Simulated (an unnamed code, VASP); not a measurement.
# Cross-check of W2N between VASP and the unnamed code

One calculation is typed for both programs; each brings its own data sets. How far apart do they land? The cell is taken from a series of runs on this material, whose earlier steps may have relaxed, scaled, displaced or heated it; both programs get it as it stands.

Program: the unnamed code. Level of theory: plane waves, with VASP 6.6.1 beside it; PBE. Results are calculated unless marked as measured.

### Step 1. Starting point

The cell holds 3 atoms: 1 N and 2 W. Its edges and angles: a = 2.835 Å, b = 2.835 Å, c = 29.624 Å, α = 90.0°, β = 90.0°, γ = 120.0°. Vacuum lies along c.

### Step 2. The unnamed code: zone-centre phonons, PBE

The unnamed code runs on its PAW soft_1 files.

Second derivatives magnify differences that forces hide, and they need a tight electronic threshold.

Contents of input.yaml:

```yaml
crystal:
  lattice:
    - [2.8352670968, 0.0, 0.0]
    - [-1.4176335484, 2.4554133323, 0.0]
    - [0.0, 0.0, 29.6237063742]
  atoms:
    - { symbol: "N", position: [0.0, 0.0, 0.3375674831] }
    - { symbol: W, position: [0.3333333333, 0.6666666667, 0.3850938461] }
    - { symbol: W, position: [0.6666666667, 0.3333333333, 0.2900411201] }
  periodic: [true, true, false]
kpoints:
  mp_grid: { grid: [18, 18, 1] }
hamiltonian:
  xc: pbe
  pseudopotentials: { kind: paw, paw: { folder: soft_1 } }
scf:
  occupations: { method: methfessel_paxton, width: 0.2 }
output:
  eigenvalues: true
phonons:
  method: dfpt
```

Run with:

```bash
dft run input.yaml --threads 4 --pin off --max-ram 16384MiB --backend cpu --events-out ev --progress --plain --runs-dir out
```

Numbers of over 12 decimals in the logs are rounded to 6 here.

The program printed:

```text
Warning: crystal.symmetry: narrowed to the stabiliser of the run's FFT grids — unitary ops 12 → 6. A phonons.method: dfpt run fills in the rows of the dynamical matrix that it does not solve by its symmetry operations, which is exact only for operations that map its FFT grids onto themselves: filled in by any other, the frequencies could depend on the order in which like atoms are typed, or, by more than the grids' own error, on where the crystal sits among the grids' points. Excluded: 6 operations. The run can therefore solve more perturbations, solve them on more k-points, or both, and cost more. [rest of the remark cut]
Engine: dft, aarch64-unknown-linux-gnu
Pseudopotentials: kind: paw
Pseudopotential: N, paw, valence charge 5, recommended cutoff 420 eV (normal), soft_1/N.paw
Pseudopotential: W, paw, valence charge 14, recommended cutoff 420 eV (normal), soft_1/W.paw
Functional definition: PBE
  parameter kappa = 0.804
  parameter beta = 0.066725
  exchange = pbe_x(kappa = kappa, mu = beta*pi^2/3)
  correlation = pbe_c(beta = beta)
Crystal: 3 atoms, lattice volume = 206.233 Å³
Basis set: ecut = 420 eV, 4059 PW (Γ), exchange–correlation on 40×40×400 points (8 copies of the dense FFT grid, shifted against one another)
Bands: 21, of which v1, the nominal top of the filled ones, is band 17 counted from 1 (16 counted from 0)
Symmetry: 12 space group operations
k-points: 91 of 324 (irreducible under 2 space group operations, time reversal used)
Non-local potential: N, projectors of the file, l = 0: 2, l = 1: 2, l = 2: 1
Non-local potential: W, projectors of the file, l = 0: 3, l = 1: 2, l = 2: 2, l = 3: 1
PAW form: soft (Blöchl's): semilocal exchange-correlation on the pseudo side does not see the compensation charge
PAW one-centre angular grid: N, 110 points (default); XC on 64 Gauss nodes
PAW one-centre angular grid: W, 590 points (default); XC on 64 Gauss nodes
Initial density: superposition of atomic densities (neutral atoms: chi_scale 0, normalization atom)
Initial wavefunctions: pseudopotential atomic-orbital guess
Functional: x = pbe(κ = 0.804, μ = 0.219515), c = pbe(β = 0.066725)
SCF iter   1: F=—  HF=-21154.794640 eV  |F-HF|=—  |Δ(HF+E_count)|=         —  Δρ=5.36e-2  dr2=8.02e0  ethr=3.10e-3  ⟨swp⟩=11.6  Hψ=15669  notcnv=0
preconditioner: auto → LDOS  [metal: Δε(μ)=0.013 eV  Ē_g=8.229 eV  σ=0.200 eV  W_gap=0.06  n_scr=18 (ndim 8)  ℏωp=10.7 eV  f_vac=0.739  D(μ)=2.02/eV (n_scr^D=12)  β→1.0]
SCF iter   2: F=—  HF=-21153.208959 eV  |F-HF|=—  |Δ(HF+E_count)|=    1.59e0  S|Δr|=    0.00e0  Δρ=2.92e-2  dr2=1.47e0  ethr=3.10e-3  ⟨swp⟩=11.7  Hψ=24257  notcnv=0
automatic band count: the SCF goes on with 25 bands, as 21 were too few: they end inside the smearing window of the response
SCF iter   3: F=—  HF=-21152.910547 eV  |F-HF|=—  |Δ(HF+E_count)|=   2.98e-1  S|Δr|=    0.00e0  Δρ=3.90e-3  dr2=3.39e-2  ethr=3.10e-3  ⟨swp⟩=3.3  Hψ=5383  notcnv=0  defer=167
SCF iter   4: F=—  HF=-21152.916804 eV  |F-HF|=—  |Δ(HF+E_count)|=   6.26e-3  S|Δr|=    0.00e0  Δρ=1.61e-3  dr2=7.17e-3  ethr=1.03e-4  ⟨swp⟩=3.3  Hψ=4504  notcnv=0  defer=167
SCF iter   5: F=—  HF=-21152.914797 eV  |F-HF|=—  |Δ(HF+E_count)|=   2.01e-3  S|Δr|=    0.00e0  Δρ=5.92e-4  dr2=3.39e-4  ethr=2.17e-5  ⟨swp⟩=4.1  Hψ=4842  notcnv=0  defer=167
SCF iter   6: F=—  HF=-21152.914946 eV  |F-HF|=—  |Δ(HF+E_count)|=   1.49e-4  S|Δr|=    0.00e0  Δρ=3.40e-4  dr2=2.28e-4  ethr=1.03e-6  ⟨swp⟩=3.3  Hψ=4533  notcnv=0  defer=167
SCF iter   7: F=—  HF=-21152.914880 eV  |F-HF|=—  |Δ(HF+E_count)|=   6.68e-5  S|Δr|=    0.00e0  Δρ=1.12e-4  dr2=1.81e-5  ethr=6.91e-7  ⟨swp⟩=4.0  Hψ=4454  notcnv=0  defer=167
SCF iter   8: F=—  HF=-21152.914879 eV  |F-HF|=—  |Δ(HF+E_count)|=   5.29e-7  S|Δr|=    0.00e0  Δρ=1.55e-5  dr2=7.41e-7  ethr=5.50e-8  ⟨swp⟩=3.3  Hψ=4471  notcnv=0  defer=167
SCF iter   9: F=—  HF=-21152.914855 eV  |F-HF|=—  |Δ(HF+E_count)|=   2.40e-5  S|Δr|=    0.00e0  Δρ=7.81e-6  dr2=6.94e-8  ethr=2.25e-9  ⟨swp⟩=4.2  Hψ=4726  notcnv=0  defer=167
SCF iter  10: F=—  HF=-21152.914855 eV  |F-HF|=—  |Δ(HF+E_count)|=   4.47e-9  S|Δr|=    0.00e0  Δρ=8.01e-7  dr2=8.78e-10  ethr=2.10e-10  ⟨swp⟩=3.3  Hψ=4449  notcnv=0  defer=167
SCF iter  11: F=—  HF=-21152.914855 eV  |F-HF|=—  |Δ(HF+E_count)|=   4.91e-9  S|Δr|=    0.00e0  Δρ=1.66e-7  dr2=3.90e-11  ethr=2.66e-12  ⟨swp⟩=4.6  Hψ=5721  notcnv=0  defer=167
SCF iter  12: F=-21152.914855 eV  HF=-21152.914855 eV  |F-HF|=7.64e-11  |Δ(HF+E_count)|=  6.69e-10  S|Δr|=    0.00e0  Δρ=2.71e-8  dr2=1.07e-12  ethr=1.00e-12  ⟨swp⟩=26.2  Hψ=20846  notcnv=0
SCF 1 converged in 12 iterations: F = -21152.914855 eV  dr2 = 1.07e-12
  greatest PAW one-centre occupation: 0.999 electrons in one spin orbital (limit 2), on the W atom at site 2 (counted from 0), in its partial waves of l = 0
DFPT response loops at Γ: preconditioner auto → none (partly filled bands, converged f_vac=0.743); β = 0.50; Broyden in place of MSR1
SCF converged after 12 iterations
Stability not checked: this state was not tested for a lower state beside it, because cold or Methfessel-Paxton smearing, or corrected tetrahedra, fill the levels in a way that the test cannot read (fill_not_monotonic; see scf.lower_state_search)
Free energy (F): -21152.914855 eV
Harris-Foulkes:  -21152.914855 eV  (|F-HF|=7.64e-11)
Internal energy: -21152.918204 eV  (E = F + TS)
E sigma→0 (E₀):  -21152.915692 eV
Entropy (-TS):   0.003349 eV (1.116 meV/atom)
Fermi energy:    -5.202623 eV
Step filling:    the computed levels leave a gap of 0.0000 eV = 0.0 smearing widths at the electron count; against every level under it full and every level over it empty, smearing changes F+E_penalty+E_count by +2.783 meV and its σ→0 estimate by +1.946 meV
--- Per-component energies (eV) ---
  E_band       = -1033.600921
  E_kinetic    = 967.221490
  E_local      = -83662.731761  (includes V_loc(G=0)·N_el)
  E_nonlocal   = -15.339778
  E_hartree    = 41277.033368
  E_xc         = -590.890051
  E_vxc        = -532.869268  (∫ρ·V_xc dr)
  E_paw        = -17283.084463  (= ΣΔE_a)
  E_vpaw       = -343.949323  (= ΣTr[D̂ρ^β])
  E_aug_tail   = 0.001108  (compensation charges beyond the density's cutoff)
  E_ewald      = 38154.871882
  E_smearing   = 0.003349  (= −TS)
  E_closure    = 0.000000  (closes the sum)
  Σ components = -21152.914855   (vs F -21152.914855, Δ=0.00e0)
--- Band table (eV; the first three rows and the last of 91) ---
  k-point 0: bands = [... 13 lower, -6.7344, -6.5201, -6.3265, -6.3265, -5.9757, -4.5824, -4.5824, -4.0017, ... 4 higher]
  k-point 1: bands = [... 13 lower, -6.8173, -6.6322, -6.5327, -6.2156, -5.7348, -4.7520, -4.6588, -3.8754, ... 4 higher]
  k-point 2: bands = [... 13 lower, -7.3991, -6.7791, -6.4115, -5.8875, -5.5209, -4.9818, -4.7219, -3.6643, ... 4 higher]
  k-point 90: bands = [... 13 lower, -7.2144, -7.0423, -6.5228, -4.9819, -4.0557, -3.5718, -2.2764, -2.1166, ... 4 higher]
  ° read free of the cell's end (the report's vacuum.weakly_bound_levels)
--- Phonons (Γ-DFPT): 6 representative perturbations + reference, on 91 of 324 k-points (Σ response iterations 33) ---
  ASR residual: 5.436e-5 → 0.000e0 eV/Å²; symmetrization residual: 1.471e-5 eV/Å²
  The last average, over the group as it would stand without the narrowing to the FFT grids, took up to 2.374e-6 eV/Å² of the zone centre's force constants
  ASR residual per site (eV/Å²): 2.02e-5 5.44e-5 4.96e-5
  Γ frequencies (cm⁻¹): 0.00 0.00 0.00 84.90 84.90 135.73 273.09 273.09 598.62
  non-analytic LO–TO correction: not included (Born effective charges unavailable; polar crystals: no LO–TO splitting at Γ)
```

The job ended after 99 s (4 threads of Arm Neoverse V1, shared host; peak memory 1.4 GiB).

(Part 1 of 2 ends here.)

[Lines on the potential files, build, host, timing and source positions are cut from VASP's logs without a mark.]

[Logs are printed without paths, hosts, clocks, repeated set-up lines and the standing remarks that a program may print on its own settings, such as how far it seeks lower states.]

[Hosts, paths, dates, database ids (printed as entryN), source tags and the programs' standing remarks are cut or masked in the printed files.]

[VASP runs that did not converge can be left out without a line of their own.]
